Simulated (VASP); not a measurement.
Input of a VASP 6.6.1 run:

Contents of INCAR:

```
SYSTEM = ZrTaO4
PREC     = Normal         ! precision mode
ENCUT    = 520            ! plane-wave cutoff, eV
EDIFF    = 1E-5           ! SCF threshold, eV
ISMEAR   = 0              ! smearing method
SIGMA    = 0.15           ! smearing width, eV
LREAL    = Auto         
LASPH    = .True.         ! aspherical terms in the spheres
NELM     = 80             ! most SCF steps
ALGO     = Fast           ! electronic algorithm
ISIF     = 2              ! what is computed and relaxed
LWAVE    = .False.        ! write WAVECAR
LCHARG   = .False.        ! write CHGCAR
GGA      = PE             ! functional
```

KPOINTS

```
regular mesh
0
Gamma
  5 5 5
  0 0 0
```

File POSCAR:

```
ZrTaO4
1.0
    5.1278800000      0.0000000000      0.0000000000
    0.0000000000      5.1412100000      0.0000000000
   -1.1225380000      0.0000000000      5.2319850000
Zr Ta O
2 2 8
Direct
    0.2808190000      0.0472960000      0.4558710000
    0.7191810000      0.5472960000      0.5441290000
    0.7192520000      0.9476000000      0.0403740000
    0.2807480000      0.4476000000      0.9596260000
    0.0765240000      0.3381990000      0.6088450000
    0.9234760000      0.8381990000      0.3911550000
    0.5618590000      0.2491380000      0.2587900000
    0.4381410000      0.7491380000      0.7412100000
    0.9431320000      0.6720320000      0.9105670000
    0.0568680000      0.1720320000      0.0894330000
    0.5641810000      0.2457340000      0.7763260000
    0.4358190000      0.7457340000      0.2236740000
```

Potentials or basis: VASP PAW PBE potentials, release 64 (Zr_sv, Ta_pv, O).

Launch:

```bash
$ cat potpaw_PBE.64/Zr_sv/POTCAR potpaw_PBE.64/Ta_pv/POTCAR potpaw_PBE.64/O/POTCAR > POTCAR
$ mpirun -np 1 vasp_std > vasp.out
```

Problem. Predict the largest force.

Solution. 0.018 eV/Å.

Problem. Estimate the band gap on the k mesh.

Solution. None (metal or under the smearing width).

Forces in eV/Å, atoms in the order of the input:
```
Zr  -0.007 -0.001 -0.006
Zr   0.007 -0.001  0.006
Ta   0.002  0.001  0.001
Ta  -0.002  0.001 -0.001
O   -0.008 -0.005 -0.016
O    0.008 -0.005  0.016
O    0.000 -0.004  0.005
O    0.000 -0.004 -0.005
O   -0.006  0.013 -0.004
O    0.006  0.013  0.004
O    0.002 -0.004  0.001
O   -0.002 -0.004 -0.001
```

Spin-orbit coupling is left out, which matters for the levels of Ta.

Time and hardware: the PBE single point behind this (12 atoms in its input) took 3.9 min on one MPI rank of AMD EPYC 7R13 (Zen 3). The host was shared, so the time is rough.
